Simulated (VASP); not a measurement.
All values below come from PBE GGA, VASP's PBE PAW potentials (set 64) (plane waves; VASP 6.6.1).

A VASP calculation is set up with these files.

INCAR:
```
LASPH = .TRUE.
LCHARG = .FALSE.
ISMEAR = 0
NELM = 100
LORBIT = 11   # lm-projected
LMAXMIX = 6   # l cut-off of mixed one-centre charges
PREC = Accurate
ICHARG = 11
ENCUT = 520   # plane-wave cut-off (eV)
LREAL = .FALSE.   # projection in real space or not
LWAVE = .FALSE.
GGA = PE   # PBE
SYSTEM = Gd
SIGMA = 0.05   # width (eV)
EDIFF = 1E-7
ALGO = Normal
```

### KPOINTS
```
k-points along high-symmetry lines
10
Line-mode
Reciprocal
  0.000000   0.000000   0.000000 ! GAMMA
  0.000000   0.500000   0.000000 ! M

  0.000000   0.500000   0.000000 ! M
 -0.333333   0.666667   0.000000 ! K

 -0.333333   0.666667   0.000000 ! K
  0.000000   0.000000   0.000000 ! GAMMA

  0.000000   0.000000   0.000000 ! GAMMA
  0.000000   0.000000   0.500000 ! A

  0.000000   0.000000   0.500000 ! A
  0.000000   0.500000   0.500000 ! L

  0.000000   0.500000   0.500000 ! L
 -0.333333   0.666667   0.500000 ! H

 -0.333333   0.666667   0.500000 ! H
  0.000000   0.000000   0.500000 ! A

  0.000000   0.500000   0.500000 ! L
  0.000000   0.500000   0.000000 ! M

 -0.333333   0.666667   0.500000 ! H
 -0.333333   0.666667   0.000000 ! K
```

POSCAR:
```
Gd
1
    1.8274314262    -3.1652038573     0.0000000000
    1.8274314262     3.1652038573    -0.0000000000
    0.0000000000     0.0000000000     5.7102515296
Gd
2
Direct
  0.3333330000   0.6666670000   0.2500000000
  0.6666670000   0.3333330000   0.7500000000
```

POTCAR, in this order: Gd_3 (PBE.64 set). Program: vasp_std. Read from the step before: CHGCAR.

What VASP printed:

OSZICAR:
```
       N       E                     dE             d eps       ncg     rms          rms(c)
DAV:   1     0.395128116021E+02    0.39513E+02   -0.88628E+03  2340   0.121E+03
DAV:   2    -0.757278295336E+01   -0.47086E+02   -0.45937E+02  2565   0.236E+02
DAV:   3    -0.944523772290E+01   -0.18725E+01   -0.16957E+01  3113   0.275E+01
DAV:   4    -0.948331046029E+01   -0.38073E-01   -0.37599E-01  2910   0.407E+00
DAV:   5    -0.948438711778E+01   -0.10767E-02   -0.10761E-02  3471   0.509E-01
DAV:   6    -0.948440439575E+01   -0.17278E-04   -0.17277E-04  3202   0.499E-02
DAV:   7    -0.948440461055E+01   -0.21481E-06   -0.21496E-06  3433   0.542E-03
DAV:   8    -0.948440461604E+01   -0.54886E-08   -0.50680E-08  2256   0.622E-04
   1 F= -.94844046E+01 E0= -.94822236E+01  d E =-.436210E-02
```

### OUTCAR
```
 val. band max:        3.2587158788   @ k =  -0.0741   0.5370   0.5000

 cond. band min:       3.2910833885   @ k =   0.0000   0.5000   0.4444



 k-point     1 :       0.0000    0.0000    0.0000
  band No.  band energies     occupation
      1     -19.0887      2.00000
      2     -18.4523      2.00000
      3     -18.4523      2.00000
      4     -18.3298      2.00000
      5     -18.3298      2.00000
      6     -18.2795      2.00000
      7      -1.5023      2.00000
      8       1.1571      2.00000
      9       4.7435      0.00000
     10       4.8854      0.00000
     11       4.8854      0.00000
     12       5.2628      0.00000
     13       5.5813      0.00000

 k-point     2 :       0.0000    0.0556    0.0000
  band No.  band energies     occupation
      1     -19.0814      2.00000
      2     -18.4675      2.00000
      3     -18.4575      2.00000
      4     -18.3460      2.00000
      5     -18.3316      2.00000
      6     -18.2831      2.00000
      7      -1.4285      2.00000
      8       1.2279      2.00000
      9       4.6299      0.00000
     10       4.6765      0.00000
     11       4.9552      0.00000
     12       5.4217      0.00000
     13       5.5025      0.00000

 k-point     3 :       0.0000    0.1111    0.0000
  band No.  band energies     occupation
      1     -19.0599      2.00000
      2     -18.5112      2.00000
      3     -18.4724      2.00000
      4     -18.3921      2.00000
      5     -18.3372      2.00000
      6     -18.2938      2.00000
      7      -1.2124      2.00000
      8       1.4296      2.00000
      9       4.3127      0.00000
     10       4.3216      0.00000
     11       5.1628      0.00000
     12       5.2726      0.00000
     13       5.7098      0.00000

 k-point     4 :       0.0000    0.1667    0.0000
  band No.  band energies     occupation
      1     -19.0253      2.00000
      2     -18.5782      2.00000
      3     -18.4944      2.00000
      4     -18.4608      2.00000
...
```

The 4f electrons are frozen in the core of the lanthanide potential, so the 4f levels and their magnetism are missing. The run is not spin-polarised, though real Gd is ferromagnetic at low temperature. Gd is a metal: the printed valence band maximum and conduction band minimum are only the nearest filled and empty levels on this path, not the edges of a gap. The density is held fixed in this step, so its total energy and stress have no physical meaning.

The compound is Gd in the hcp structure. It was relaxed first.
